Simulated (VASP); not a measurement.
All values below come from PBEsol GGA, VASP's PBE PAW potentials (set 64) (plane waves; VASP 6.6.1).

Input for VASP

INCAR:
```
SYSTEM = HgSe
PREC = Accurate; ENCUT = 520; LREAL = .False.
LASPH = .True.
EDIFF = 1E-6; NELM = 100; ALGO = Normal
LMAXMIX = 6
ISMEAR = 1; SIGMA = 0.1
GGA = PS
IBRION = 2; NSW = 60; ISIF = 3
EDIFFG = -0.01
LWAVE = .False.; LCHARG = .False.
```

File KPOINTS:
```
kpoints
0
Gamma
9 9 9
```

POSCAR:
```
HgSe
1
    0.0000000000     3.0726252821     3.0726252821
    3.0726252821     0.0000000000     3.0726252821
    3.0726252821     3.0726252821     0.0000000000
Hg Se
1 1
Direct
  0.0000000000   0.0000000000   0.0000000000
  0.2500000000   0.2500000000   0.2500000000
```

POTCAR, in this order: Hg Se (PBE.64 set). Program: vasp_std.

The run wrote:

File OUTCAR:
```
 ion  position               nearest neighbor table
   1  0.000  0.000  0.000-   2 2.66   2 2.66   2 2.66   2 2.66
   2  0.250  0.250  0.250-   1 2.66   1 2.66   1 2.66   1 2.66
  LATTYP: Found a face centered cubic cell.
 ALAT       =     6.1452505642
 Subroutine PRICEL returns:
 Original cell was already a primitive cell.
 Subroutine GETGRP returns: Found 24 space group operations
The static configuration has the point symmetry T_d .
The dynamic configuration has the point symmetry T_d .
 Subroutine INISYM returns: Found 24 space group operations
 Subroutine IBZKPT returns following result:
 Found     35 irreducible k-points:

 Following reciprocal coordinates:
            Coordinates               Weight
  0.000000  0.000000  0.000000      1.000000
  0.111111  0.000000  0.000000      8.000000
  0.222222  0.000000  0.000000      8.000000
  0.333333  0.000000  0.000000      8.000000
  0.444444  0.000000  0.000000      8.000000
  0.111111  0.111111  0.000000      6.000000
  0.222222  0.111111  0.000000     24.000000
  0.333333  0.111111  0.000000     24.000000
  0.444444  0.111111  0.000000     24.000000
 -0.444444  0.111111  0.000000     24.000000
 -0.333333  0.111111  0.000000     24.000000
 -0.222222  0.111111  0.000000     24.000000
 -0.111111  0.111111  0.000000     12.000000
  0.222222  0.222222  0.000000      6.000000
  0.333333  0.222222  0.000000     24.000000
  0.444444  0.222222  0.000000     24.000000
 -0.444444  0.222222  0.000000     24.000000
 -0.333333  0.222222  0.000000     24.000000
 -0.222222  0.222222  0.000000     12.000000
  0.333333  0.333333  0.000000      6.000000
  0.444444  0.333333  0.000000     24.000000
 -0.444444  0.333333  0.000000     24.000000
 -0.333333  0.333333  0.000000     12.000000
  0.444444  0.444444  0.000000      6.000000
 -0.444444  0.444444  0.000000     12.000000
  0.333333  0.222222  0.111111     24.000000
  0.444444  0.222222  0.111111     48.000000
 -0.444444  0.222222  0.111111     48.000000
  0.444444  0.333333  0.111111     24.000000
 -0.444444  0.333333  0.111111     48.000000
 -0.333333  0.333333  0.111111     48.000000
 -0.222222  0.333333  0.111111     24.000000
 -0.444444  0.444444  0.111111     24.000000
 -0.333333  0.444444  0.111111     24.000000
 -0.333333  0.444444  0.222222     24.000000
   k-points           NKPTS =     35   k-points in BZ     NKDIM =     35   number of bands    NBANDS=     13
   number of dos      NEDOS =    301   number of ions     NIONS =      2
   total plane-waves  NPLWV =  32768
   dimension x,y,z NGX =    32 NGY =   32 NGZ =   32
   dimension x,y,z NGXF=    64 NGYF=   64 NGZF=   64
   ions per type =               1   1
   PREC   = accura    normal or accurate (medium, high low for compatibility)
   ISTART =      0    job   : 0-new  1-cont  2-samecut
   ICHARG =      2    charge: 1-file 2-atom 10-const
   ISPIN  =      1    spin polarized calculation?
   LNONCOLLINEAR =      F non collinear calculations
   LSORBIT =      F    spin-orbit coupling
   INIWAV =      1    electr: 0-lowe 1-rand  2-diag
   ENCUT  =  520.0 eV  38.22 Ry    6.18 a.u.   8.08  8.08  8.08*2*pi/ulx,y,z
   NELM   =    100;   NELMIN=  2; NELMDL= -5     # of ELM steps
   EDIFF  = 0.1E-05   stopping-criterion for ELM
   LREAL  =      F    real-space projection
   NLSPLINE    = F    spline interpolate recip. space projectors
   LMAXMIX     =    6 max onsite mixed and CHGCAR
   VOSKOWN=      0    Vosko Wilk Nusair interpolation
   EDIFFG = -.1E-01   stopping-criterion for IOM
   NSW    =     60    number of steps for IOM
   NBLOCK =      1;   KBLOCK =     60    inner block; outer block
   IBRION =      2    ionic relax: 0-MD 1-quasi-New 2-CG
...
```

OSZICAR:
```
       N       E                     dE             d eps       ncg     rms          rms(c)
DAV:   1     0.115505648661E+03    0.11551E+03   -0.88751E+03   910   0.124E+03
DAV:   2    -0.110747542972E+00   -0.11562E+03   -0.10936E+03   995   0.285E+02
DAV:   3    -0.509395268880E+01   -0.49832E+01   -0.49598E+01  1100   0.601E+01
DAV:   4    -0.512119360263E+01   -0.27241E-01   -0.27234E-01   955   0.458E+00
DAV:   5    -0.512134192125E+01   -0.14832E-03   -0.14831E-03  1110   0.324E-01    0.768E+00
DAV:   6    -0.482440187123E+01    0.29694E+00   -0.63585E-01  1202   0.126E+01    0.598E+00
DAV:   7    -0.481270012764E+01    0.11702E-01   -0.13221E-01   970   0.304E+00    0.271E+00
DAV:   8    -0.481035130785E+01    0.23488E-02   -0.17428E-02   940   0.193E+00    0.216E-01
DAV:   9    -0.481002798027E+01    0.32333E-03   -0.22801E-03  1050   0.773E-01    0.690E-02
DAV:  10    -0.481001807978E+01    0.99005E-05   -0.16752E-04   955   0.168E-01    0.307E-02
DAV:  11    -0.481002449519E+01   -0.64154E-05   -0.44027E-05   983   0.853E-02    0.201E-02
DAV:  12    -0.481002328068E+01    0.12145E-05   -0.72298E-06   985   0.385E-02    0.627E-03
DAV:  13    -0.481002332411E+01   -0.43435E-07   -0.71897E-07   478   0.658E-03
   1 F= -.48100233E+01 E0= -.48101179E+01  d E =-.481002E+01
```

**OUTCAR**
```
------------------------ aborting loop because EDIFF is reached ----------------------------------------
  FORCE on cell =-STRESS in cart. coord.  units (eV):
  Direction    XX          YY          ZZ          XY          YZ          ZX
  --------------------------------------------------------------------------------------
  Total       -0.0068888     -0.0068888     -0.0068888      0.0000000      0.0000000      0.0000000
  in kB       -0.1902361     -0.1902361     -0.1902361      0.0000000      0.0000000      0.0000000
  external PRESSURE =      -0.1902361 kB  Pullay stress =       0.0000000 kB
  volume of cell :       58.02
      direct lattice vectors                 reciprocal lattice vectors
     0.000000000  3.072625282  3.072625282    -0.162727295  0.162727295  0.162727295
     3.072625282  0.000000000  3.072625282     0.162727295 -0.162727295  0.162727295
     3.072625282  3.072625282  0.000000000     0.162727295  0.162727295 -0.162727295
  FREE ENERGIE OF THE ION-ELECTRON SYSTEM (eV)
  ---------------------------------------------------
  free  energy   TOTEN  =        -4.8100233241 eV

  energy  without entropy=       -4.8103071961  energy(sigma->0) =       -4.81011795

 reached required accuracy - stopping structural energy minimisation
```
(Selected blocks of OUTCAR.)

The compound is HgSe in the zinc blende structure. It was relaxed first. The start is the result of an earlier pass.
